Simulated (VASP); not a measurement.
OSZICAR of a VASP run on SnS (space group Pnma):

File OSZICAR:
```
       N       E                     dE             d eps       ncg     rms          rms(c)
DAV:   1     0.129953088293E+04    0.12995E+04   -0.48135E+00  2272   0.130E+01    0.848E+00
DAV:   2     0.129867609279E+04   -0.85479E+00   -0.58245E+00  1728   0.143E+01    0.237E+01
DAV:   3     0.129717368617E+04   -0.15024E+01   -0.13947E+00  2088   0.452E+00    0.294E+01
DAV:   4     0.129720833572E+04    0.34650E-01   -0.89625E-02  1880   0.117E+00    0.296E+01
DAV:   5     0.129868578835E+04    0.14775E+01   -0.62463E-01  1824   0.308E+00    0.233E+01
DAV:   6     0.130134861117E+04    0.26628E+01   -0.37423E-01  1848   0.465E+00    0.689E+00
DAV:   7     0.130185005915E+04    0.50145E+00   -0.21070E-01  1776   0.200E+00    0.816E+00
DAV:   8     0.130194223504E+04    0.92176E-01   -0.15573E-02  1976   0.715E-01    0.851E+00
DAV:   9     0.130227290653E+04    0.33067E+00   -0.10750E-01  2080   0.174E+00    0.665E+00
DAV:  10     0.130248858643E+04    0.21568E+00   -0.29980E-02  2024   0.686E-01    0.531E+00
DAV:  11     0.130248337230E+04   -0.52141E-02   -0.27069E-03  1952   0.264E-01    0.545E+00
DAV:  12     0.130248015004E+04   -0.32223E-02   -0.18095E-03  1912   0.213E-01    0.512E+00
DAV:  13     0.130247397324E+04   -0.61768E-02   -0.22914E-02  1784   0.643E-01    0.365E+00
DAV:  14     0.130253406359E+04    0.60090E-01   -0.33306E-03  2024   0.282E-01    0.306E+00
DAV:  15     0.130262521851E+04    0.91155E-01   -0.16105E-03  1808   0.206E-01    0.219E+00
DAV:  16     0.130271452317E+04    0.89305E-01   -0.73334E-04  1864   0.131E-01    0.136E+00
DAV:  17     0.130277826726E+04    0.63744E-01   -0.36357E-04  1808   0.104E-01    0.791E-01
DAV:  18     0.130279832428E+04    0.20057E-01   -0.21711E-04  1864   0.647E-02    0.597E-01
DAV:  19     0.130284797027E+04    0.49646E-01   -0.16874E-04  1808   0.742E-02    0.144E-01
DAV:  20     0.130286229297E+04    0.14323E-01   -0.13093E-04  2232   0.658E-02    0.749E-02
DAV:  21     0.130288036019E+04    0.18067E-01   -0.60624E-05  1776   0.348E-02    0.805E-02
DAV:  22     0.130288376910E+04    0.34089E-02   -0.21092E-05  1664   0.191E-02    0.783E-02
DAV:  23     0.130287792143E+04   -0.58477E-02   -0.78158E-06  1536   0.149E-02    0.186E-02
DAV:  24     0.130287988025E+04    0.19588E-02   -0.41399E-06  1496   0.876E-03    0.295E-02
DAV:  25     0.130288026385E+04    0.38360E-03   -0.12067E-06   968   0.631E-03    0.203E-02
DAV:  26     0.130287949730E+04   -0.76655E-03   -0.63432E-07   944   0.428E-03    0.739E-03
DAV:  27     0.130287856140E+04   -0.93590E-03   -0.42439E-07   960   0.495E-03    0.194E-03
DAV:  28     0.130287863542E+04    0.74021E-04   -0.18841E-07   960   0.295E-03    0.180E-03
DAV:  29     0.130287861397E+04   -0.21455E-04   -0.66451E-08   936   0.160E-03    0.124E-03
DAV:  30     0.130287864786E+04    0.33889E-04   -0.28633E-08   920   0.133E-03    0.137E-03
DAV:  31     0.130287865421E+04    0.63529E-05   -0.16215E-08   912   0.751E-04    0.144E-03
DAV:  32     0.130287841501E+04   -0.23920E-03   -0.16440E-08   912   0.790E-04    0.954E-04
DAV:  33     0.130287848669E+04    0.71683E-04   -0.60637E-09   912   0.591E-04    0.441E-04
DAV:  34     0.130287847657E+04   -0.10116E-04   -0.33631E-09   912   0.326E-04    0.492E-04
DAV:  35     0.130287844325E+04   -0.33323E-04   -0.17076E-09   912   0.280E-04    0.237E-04
DAV:  36     0.130287843311E+04   -0.10136E-04   -0.75482E-10   904   0.186E-04    0.237E-04
DAV:  37     0.130287838437E+04   -0.48743E-04   -0.57919E-10   888   0.151E-04    0.197E-04
DAV:  38     0.130287837882E+04   -0.55511E-05   -0.29195E-10   888   0.122E-04    0.152E-04
DAV:  39     0.130287839580E+04    0.16981E-04   -0.24368E-10   888   0.126E-04    0.429E-05
DAV:  40     0.130287839786E+04    0.20557E-05   -0.11853E-10   888   0.606E-05    0.611E-05
DAV:  41     0.130287839530E+04   -0.25560E-05   -0.44846E-11   888   0.446E-05    0.329E-05
DAV:  42     0.130287839458E+04   -0.72459E-06   -0.43904E-11   888   0.337E-05
   1 F= 0.13028784E+04 E0= 0.13028784E+04  d E =-.317169E-18
       N       E                     dE             ncg
       N       E                     dE             ncg
       N       E                     dE             ncg
       N       E                     dE             ncg
```

Question: Which electronic solver shows in the log?

Answer: It is blocked Davidson (ALGO = Normal, or the opening steps of other solvers). The INCAR had ALGO = Normal.

Question: Can the final energy be trusted as converged?

Answer: The calculation finished and met its thresholds. It stopped with EDIFF = 1E-6, NELM = 200 (modified Becke-Johnson potential (mBJ), plane waves, VASP's PBE PAW potentials (set 64)). mBJ is a potential without an energy functional, so only the levels count.

The structure comes from a computed database's SnS entry (Pnma); how it stands against other phases isn't given here. It was relaxed first. The cell's shape comes from a PBE relaxation.
